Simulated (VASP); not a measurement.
These are PBE GGA with D4 dispersion, VASP's PBE PAW potentials (set 64) (plane waves; VASP) values and carry that method's errors.

VASP ran on this input.

### INCAR
```
ALGO=Normal
EDIFF=1E-7
EDIFFG=-0.01
ENCUT=520
GGA=PE
IBRION=2
ISIF=4
ISMEAR=1
IVDW=13
LASPH=.TRUE.
LCHARG=.FALSE.
LMAXMIX=6
LREAL=.FALSE.
LWAVE=.FALSE.
NELM=100
NSW=30
PREC=Accurate
SIGMA=0.1
SYSTEM=PtTe2
```

### KPOINTS
```
Automatic mesh
0
G
9 9 6
0 0 0
```

**POSCAR**
```
PtTe2
1
    2.0072405684    -3.4766422672     0.0000000000
    2.0072405684     3.4766422672     0.0000000000
    0.0000000000     0.0000000000     5.0186710353
Te Pt
2 1
Direct
  0.3333330000   0.6666670000   0.2670621708
  0.6666670000   0.3333330000   0.7329378292
  0.0000000000   1.0000000000   1.0000000000
```

POTCAR, in this order: Te Pt (PBE.64 set). Program: vasp_std.

The run wrote:

### OSZICAR
```
       N       E                     dE             d eps       ncg     rms          rms(c)
DAV:   1     0.111772309924E+03    0.11177E+03   -0.95533E+03  1860   0.126E+03
DAV:   2    -0.925853762586E+01   -0.12103E+03   -0.11838E+03  2386   0.222E+02
DAV:   3    -0.137447545331E+02   -0.44862E+01   -0.44158E+01  2301   0.448E+01
DAV:   4    -0.138010376135E+02   -0.56283E-01   -0.56254E-01  2367   0.548E+00
DAV:   5    -0.138018671300E+02   -0.82952E-03   -0.82951E-03  2371   0.580E-01    0.142E+01
DAV:   6    -0.135542852975E+02    0.24758E+00   -0.22067E+00  1923   0.138E+01    0.941E+00
DAV:   7    -0.134652633539E+02    0.89022E-01   -0.58003E-01  1909   0.775E+00    0.394E+00
DAV:   8    -0.134405407558E+02    0.24723E-01   -0.68539E-02  1965   0.243E+00    0.902E-01
DAV:   9    -0.134388354704E+02    0.17053E-02   -0.96432E-03  2147   0.896E-01    0.380E-01
DAV:  10    -0.134389038711E+02   -0.68401E-04   -0.12461E-03  2211   0.254E-01    0.858E-02
DAV:  11    -0.134388941812E+02    0.96899E-05   -0.18387E-04  2161   0.114E-01    0.511E-02
DAV:  12    -0.134388980729E+02   -0.38918E-05   -0.11317E-05  2154   0.259E-02    0.399E-02
DAV:  13    -0.134388962004E+02    0.18725E-05   -0.60741E-06  2063   0.205E-02    0.727E-03
DAV:  14    -0.134388960062E+02    0.19424E-06   -0.16138E-06  2294   0.988E-03    0.108E-03
DAV:  15    -0.134388960557E+02   -0.49494E-07   -0.44564E-08  1098   0.160E-03
   1 F= -.15300682E+02 E0= -.15301022E+02  d E =-.153007E+02
       N       E                     dE             d eps       ncg     rms          rms(c)
DAV:   1    -0.134426418379E+02   -0.37458E-02   -0.24157E-01  1909   0.307E+00    0.345E-01
DAV:   2    -0.134428516050E+02   -0.20977E-03   -0.67953E-03  2049   0.556E-01    0.152E-01
DAV:   3    -0.134427510575E+02    0.10055E-03   -0.17978E-04  2638   0.102E-01    0.944E-02
DAV:   4    -0.134427150326E+02    0.36025E-04   -0.10125E-04  2119   0.766E-02    0.197E-02
DAV:   5    -0.134427147384E+02    0.29419E-06   -0.12748E-05  2014   0.269E-02    0.110E-02
DAV:   6    -0.134427142682E+02    0.47022E-06   -0.88242E-07  2283   0.854E-03    0.556E-03
DAV:   7    -0.134427141801E+02    0.88145E-07   -0.12083E-07  1201   0.236E-03
   2 F= -.15305268E+02 E0= -.15305596E+02  d E =-.458686E-02
       N       E                     dE             d eps       ncg     rms          rms(c)
DAV:   1    -0.134428548484E+02   -0.14058E-03   -0.66884E-02  1909   0.162E+00    0.179E-01
DAV:   2    -0.134429152261E+02   -0.60378E-04   -0.18926E-03  2049   0.293E-01    0.808E-02
DAV:   3    -0.134428864263E+02    0.28800E-04   -0.48800E-05  2652   0.535E-02    0.502E-02
DAV:   4    -0.134428749386E+02    0.11488E-04   -0.27762E-05  2112   0.403E-02    0.101E-02
DAV:   5    -0.134428746976E+02    0.24102E-06   -0.35248E-06  2021   0.146E-02    0.599E-03
DAV:   6    -0.134428744414E+02    0.25625E-06   -0.27226E-07  1557   0.483E-03    0.265E-03
DAV:   7    -0.134428743915E+02    0.49827E-07   -0.47856E-08  1000   0.156E-03
   3 F= -.15305799E+02 E0= -.15306088E+02  d E =-.511753E-02
       N       E                     dE             d eps       ncg     rms          rms(c)
DAV:   1    -0.134428991004E+02   -0.24659E-04   -0.22507E-04  1909   0.939E-02    0.103E-02
DAV:   2    -0.134428995448E+02   -0.44448E-06   -0.63680E-06  2084   0.170E-02    0.464E-03
DAV:   3    -0.134428995942E+02   -0.49381E-07   -0.14003E-07  1693   0.303E-03
   4 F= -.15305800E+02 E0= -.15306091E+02  d E =-.511797E-02
```

**OUTCAR**
```
------------------------ aborting loop because EDIFF is reached ----------------------------------------
  Edisp (eV):   -1.86290
  FORCE on cell =-STRESS in cart. coord.  units (eV):
  Direction    XX          YY          ZZ          XY          YZ          ZX
  --------------------------------------------------------------------------------------
  Total       1.20723     1.20723     1.16282     0.00000    -0.00000     0.00000
  in kB      27.61366    27.61366    26.59772     0.00000    -0.00000     0.00000
  external pressure =       27.28 kB  Pullay stress =        0.00 kB
  volume of cell :       70.05
      direct lattice vectors                 reciprocal lattice vectors
     2.011721441 -3.484403335  0.000000000     0.248543357 -0.143496591  0.000000000
     2.011721441  3.484403335 -0.000000000     0.248543357  0.143496591  0.000000000
    -0.000000000  0.000000000  4.996338981     0.000000000  0.000000000  0.200146548
  FREE ENERGIE OF THE ION-ELECTRON SYSTEM (eV)
  ---------------------------------------------------
  free  energy   TOTEN  =       -15.3057995551 eV

  energy  without entropy=      -15.3066749820  energy(sigma->0) =      -15.30609136

 reached required accuracy - stopping structural energy minimisation
```
(Selected blocks of OUTCAR.)

**CONTCAR**
```
PtTe2
   1.00000000000000
     2.0117214407935764   -3.4844033345633330    0.0000000000000000
     2.0117214407935764    3.4844033345633330   -0.0000000000000000
    -0.0000000000000000    0.0000000000000000    4.9963389813395302
  Te              Pt
     2     1
Direct
     0.3333330000000032    0.6666669999999968    0.2706963233578640
     0.6666669999999968    0.3333330000000032    0.7293036766421360
     0.0000000000000000    0.0000000000000000    0.0000000000000000
```

The compound is PtTe2 in the 1T layered structure. This cell is one point of a volume scan, at 0.97 of the reference volume. Symmetry was kept, so distortions that lower it aren't found.
